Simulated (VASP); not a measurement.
OSZICAR of a VASP run on CdI$_{2}$ (1T layered):

### OSZICAR
```
       N       E                     dE             d eps       ncg     rms          rms(c)
DAV:   1     0.631599629766E+02    0.63160E+02   -0.11757E+04   578   0.133E+03
DAV:   2    -0.102713405615E+03   -0.16587E+03   -0.16224E+03   721   0.282E+02
DAV:   3    -0.111830365370E+03   -0.91170E+01   -0.91058E+01   640   0.697E+01
DAV:   4    -0.111946516609E+03   -0.11615E+00   -0.11614E+00   870   0.776E+00
DAV:   5    -0.111947786388E+03   -0.12698E-02   -0.12697E-02   688   0.603E-01    0.533E+00
DAV:   6    -0.108369595051E+03    0.35782E+01   -0.45785E+00   667   0.289E+01    0.735E+00
DAV:   7    -0.107462548662E+03    0.90705E+00   -0.23846E-01   644   0.603E+00    0.554E+00
DAV:   8    -0.105596439330E+03    0.18661E+01   -0.38589E-01   582   0.547E+00    0.215E+00
DAV:   9    -0.105653557392E+03   -0.57118E-01   -0.30816E-01   580   0.615E+00    0.103E+00
DAV:  10    -0.105668701921E+03   -0.15145E-01   -0.12289E-02   597   0.101E+00    0.699E-01
DAV:  11    -0.105737663160E+03   -0.68961E-01   -0.84418E-02   584   0.318E+00    0.503E-01
DAV:  12    -0.105740592881E+03   -0.29297E-02   -0.10178E-02   601   0.115E+00    0.191E-01
DAV:  13    -0.105743514504E+03   -0.29216E-02   -0.13743E-02   582   0.133E+00    0.120E-01
DAV:  14    -0.105744406437E+03   -0.89193E-03   -0.22389E-03   592   0.595E-01    0.526E-02
DAV:  15    -0.105747051843E+03   -0.26454E-02   -0.26994E-03   582   0.674E-01    0.523E-02
DAV:  16    -0.105747067906E+03   -0.16063E-04   -0.13807E-04   609   0.152E-01    0.424E-02
DAV:  17    -0.105747062912E+03    0.49941E-05   -0.14861E-04   586   0.175E-01    0.121E-02
DAV:  18    -0.105747051136E+03    0.11776E-04   -0.37986E-05   586   0.842E-02    0.113E-02
DAV:  19    -0.105747059209E+03   -0.80729E-05   -0.37621E-06   663   0.230E-02    0.916E-03
DAV:  20    -0.105747070824E+03   -0.11615E-04   -0.34097E-06   453   0.220E-02    0.331E-03
DAV:  21    -0.105747078420E+03   -0.75956E-05   -0.89788E-07   443   0.111E-02    0.195E-03
DAV:  22    -0.105747077919E+03    0.50044E-06   -0.18810E-07   295   0.509E-03
   1 F= -.10574708E+03 E0= -.10574708E+03  d E =-.105747E+03
```

Question: Which electronic solver shows in the log?

Answer: It is blocked Davidson (ALGO = Normal, or the opening steps of other solvers). The INCAR had ALGO = Normal.

Question: Can the final energy be trusted as converged?

Answer: The calculation finished and met its thresholds. It stopped with EDIFF = 1E-6, NELM = 100, NSW = 60 and EDIFFG = -0.02 after 1 ionic step (SCAN meta-GGA, plane waves, VASP's PBE PAW potentials (set 64)).

The compound is CdI2 in the 1T layered structure. It was relaxed first. The start is the result of an earlier pass.
